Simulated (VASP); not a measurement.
```xyz
65
Lattice="10.9371 0.0000 0.0000 0.0000 10.9371 0.0000 0.0000 0.0000 10.9371" Properties=species:S:1:pos:R:3 pbc="T T T"
Si     5.4685     0.0000     0.0000
Si     6.8357     1.3671     1.3671
Si     8.2028     2.7343     0.0000
Si     9.5699     4.1014     1.3671
Si     8.2028     0.0000     2.7343
Si     9.5699     1.3671     4.1014
Si     0.0000     0.0000     0.0000
Si     1.3671     1.3671     1.3671
Si     2.7343     2.7343     0.0000
Si     4.0901     4.0848     1.3685
Si     5.4685     5.4685     0.0000
Si     6.8357     6.8357     1.3671
Si     8.2028     8.2028     0.0000
Si     9.5699     9.5699     1.3671
Si     2.7343     0.0000     2.7343
Si     4.0587     1.3200     4.0664
Si     5.4441     2.6909     2.7773
Si     6.8404     4.1485     4.1414
Si     8.2028     5.4685     2.7343
Si     9.5699     6.8357     4.1014
Si     5.4685     0.0000     5.4685
Si     6.8357     1.3671     6.8357
Si     8.2028     2.7343     5.4685
Si     9.5699     4.1014     6.8357
Si     8.2028     0.0000     8.2028
Si     9.5699     1.3671     9.5699
Si     0.0000     5.4685     0.0000
Si     1.3671     6.8357     1.3671
Si     2.7343     8.2028     0.0000
Si     4.1014     9.5699     1.3671
Si     0.0000     2.7343     2.7343
Si     1.3790     4.0778     4.1190
Si     2.7030     5.4911     2.7461
Si     4.1121     6.8549     4.1055
Si     5.4685     8.2028     2.7343
Si     6.8357     9.5699     4.1014
Si     0.0000     0.0000     5.4685
Si     1.3671     1.3671     6.8357
Si     2.7743     2.7262     5.4738
Si     4.1136     4.1486     6.8524
Si     5.4632     5.4408     5.5074
Si     6.8357     6.8357     6.8357
Si     8.2028     8.2028     5.4685
Si     9.5699     9.5699     6.8357
Si     2.7343     0.0000     8.2028
Si     4.1014     1.3671     9.5699
Si     5.4685     2.7343     8.2028
Si     6.8357     4.1014     9.5699
Si     8.2028     5.4685     8.2028
Si     9.5699     6.8357     9.5699
Si     0.0000     8.2028     2.7343
Si     1.3671     9.5699     4.1014
Si     0.0000     5.4685     5.4685
Si     1.3671     6.8357     6.8357
Si     2.7343     8.2028     5.4685
Si     4.1014     9.5699     6.8357
Si     0.0000     2.7343     8.2028
Si     1.3671     4.1014     9.5699
Si     2.7343     5.4685     8.2028
Si     4.1014     6.8357     9.5699
Si     5.4685     8.2028     8.2028
Si     6.8357     9.5699     9.5699
Si     0.0000     8.2028     8.2028
Si     1.3671     9.5699     9.5699
Ni     4.1137     4.1293     4.1058
```
Cell charge +1.
Starting moments (μB, in the order of the record's atoms Si Si Si Si Si Si Si Si Si Si Si Si Si Si Si Si Si Si Si Si Si Si Si Si Si Si Si Si Si Si Si Si Si Si Si Si Si Si Si Si Si Si Si Si Si Si Si Si Si Si Si Si Si Si Si Si Si Si Si Si): 0.0 0.0 0.0 0.0 0.0 0.0 0.0 0.0 0.0 0.0 0.0 0.0 0.0 0.0 0.0 0.0 0.0 0.0 0.0 0.0 0.0 0.0 0.0 0.0 0.0 0.0 0.0 0.0 0.0 0.0 0.0 0.0 0.0 0.0 0.0 0.0 0.0 0.0 0.0 0.0 0.0 0.0 0.0 0.0 0.0 0.0 0.0 0.0 0.0 0.0 0.0 0.0 0.0 0.0 0.0 0.0 0.0 0.0 0.0 0.0; the remaining Si atoms start at 0.0 and Ni at 3.0.

Calculation: PBE GGA, VASP's PBE PAW potentials (set 64) (plane waves; VASP 6.6.1). Settings: PREC = Normal, LREAL = Auto, ISYM = 0, NELECT = 265.0, EDIFF = 1E-5, 400 eV cut-off, 1×1×1 Γ-centred mesh, Gaussian smearing of 0.050 eV, potentials Si Ni.

The cell is charged, with a uniform compensating background. The supercell is sampled at Γ alone, which is coarse: total energies, pressure and levels can be off, energies of defects by several tenths of an eV.

**Question.** The ions are relaxed. Give the cell that the relaxation ends in.

**Answer.** 
```xyz
65
Lattice="10.9371 0.0000 0.0000 0.0000 10.9371 0.0000 0.0000 0.0000 10.9371" Properties=species:S:1:pos:R:3 pbc="T T T"
Si     5.4703    10.9338     0.0135
Si     6.8506     1.3998     1.3407
Si     8.2230     2.7522    10.9215
Si     9.5749     4.1064     1.3755
Si     8.1836     0.0021     2.7282
Si     9.5495     1.3485     4.1140
Si    10.9245    10.9179     0.0107
Si     1.3378     1.3365     1.4065
Si     2.7095     2.6780     0.0394
Si     4.0647     4.1084     1.3285
Si     5.4644     5.4559     0.0003
Si     6.8167     6.8160     1.3904
Si     8.1876     8.1691     0.0205
Si     9.5443     9.5660     1.3666
Si     2.7184    10.8991     2.7548
Si     4.0949     1.3287     4.1105
Si     5.4709     2.6608     2.7440
Si     6.8779     4.0976     4.1366
Si     8.2067     5.4541     2.7458
Si     9.5710     6.8283     4.1040
Si     5.4540    10.9018     5.4883
Si     6.8030     1.3373     6.8717
Si     8.1744     2.6773     5.5009
Si     9.5387     4.0905     6.8368
Si     8.1998    10.9161     8.2242
Si     9.5754     1.3621     9.5698
Si     0.0047     5.4641     0.0133
Si     1.3556     6.8921     1.3452
Si     2.7523     8.2156    10.9246
Si     4.1024     9.5773     1.3748
Si    10.9110     2.7139     2.7546
Si     1.3385     4.0957     4.1034
Si     2.6424     5.4734     2.7029
Si     4.0928     6.8634     4.1044
Si     5.4641     8.2034     2.7428
Si     6.8316     9.5791     4.1004
Si     0.0079    10.9331     5.4861
Si     1.3698     1.3990     6.8259
Si     2.7563     2.7458     5.4523
Si     4.1016     4.0936     6.8725
Si     5.5020     5.4594     5.5582
Si     6.8472     6.8935     6.8358
Si     8.2202     8.2173     5.4532
Si     9.5752     9.5752     6.8470
Si     2.7127     0.0009     8.1940
Si     4.0827     1.3492     9.5886
Si     5.4538     2.7131     8.2376
Si     6.8319     4.1083     9.5661
Si     8.1852     5.4689     8.1938
Si     9.5576     6.8302     9.5783
Si    10.9225     8.2076     2.7481
Si     1.3646     9.5455     4.1305
Si    10.9159     5.4446     5.4814
Si     1.3397     6.7979     6.8676
Si     2.7104     8.1421     5.5009
Si     4.0728     9.5517     6.8417
Si    10.9336     2.7331     8.2087
Si     1.3670     4.0844     9.6037
Si     2.7239     5.4423     8.2322
Si     4.0996     6.8278     9.5719
Si     5.4550     8.2076     8.2193
Si     6.8371     9.5604     9.5957
Si    10.9269     8.1903     8.2187
Si     1.3591     9.5761     9.5675
Ni     4.6244     4.6389     3.5744
```
Cell charge +1. With an odd number of electrons (265), a zero moment means that the smearing shares the unpaired electron evenly between both spins; a state with a moment of 1 μB may lie lower. The cell ends with 0.00 μB, on the first 30 sites 0.00 0.00 0.00 0.00 0.00 0.00 0.00 0.00 0.00 0.00 0.00 0.00 0.00 0.00 0.00 0.00 0.00 0.00 0.00 0.00 0.00 0.00 0.00 0.00 0.00 0.00 0.00 0.00 0.00 0.00 μB.

**Question.** How much energy does the relaxation gain?

**Answer.** The energy (σ→0) changes by -5.8 meV/atom, in 46 ionic steps, of which the table lists the first 25. Over the whole cell this is a few tenths of an eV, no more than the error that sampling at Γ alone can bring, so the site where Ni ends may not hold on a denser mesh.

| step | E(σ→0) (eV) | max force (eV/Å) | pressure (GPa) | volume (Å³) |
|---|---|---|---|---|
| 1 | -351.0223 | 1.090 | -0.31 | 1308.29 |
| 2 | -351.1520 | 0.321 | -0.42 | 1308.29 |
| 3 | -351.1528 | 0.347 | -0.43 | 1308.29 |
| 4 | -351.1693 | 0.111 | -0.43 | 1308.29 |
| 5 | -351.1737 | 0.151 | -0.44 | 1308.29 |
| 6 | -351.1811 | 0.099 | -0.44 | 1308.29 |
| 7 | -351.1845 | 0.114 | -0.45 | 1308.29 |
| 8 | -351.1889 | 0.113 | -0.45 | 1308.29 |
| 9 | -351.1908 | 0.124 | -0.45 | 1308.29 |
| 10 | -351.1948 | 0.128 | -0.47 | 1308.29 |
| 11 | -351.2019 | 0.119 | -0.46 | 1308.29 |
| 12 | -351.2052 | 0.122 | -0.46 | 1308.29 |
| 13 | -351.2129 | 0.137 | -0.45 | 1308.29 |
| 14 | -351.2127 | 0.182 | -0.42 | 1308.29 |
| 15 | -351.2160 | 0.138 | -0.44 | 1308.29 |
| 16 | -351.2198 | 0.142 | -0.42 | 1308.29 |
| 17 | -351.2277 | 0.203 | -0.41 | 1308.29 |
| 18 | -351.2179 | 0.481 | -0.37 | 1308.29 |
| 19 | -351.2287 | 0.241 | -0.40 | 1308.29 |
| 20 | -351.2354 | 0.238 | -0.40 | 1308.29 |
| 21 | -351.2442 | 0.249 | -0.41 | 1308.29 |
| 22 | -351.2521 | 0.246 | -0.40 | 1308.29 |
| 23 | -351.2645 | 0.291 | -0.40 | 1308.29 |
| 24 | -351.2731 | 0.299 | -0.39 | 1308.29 |
| 25 | -351.2909 | 0.268 | -0.37 | 1308.29 |

The cell is a supercell with a defect, built from Si (diamond): Ni_i, charge +1.
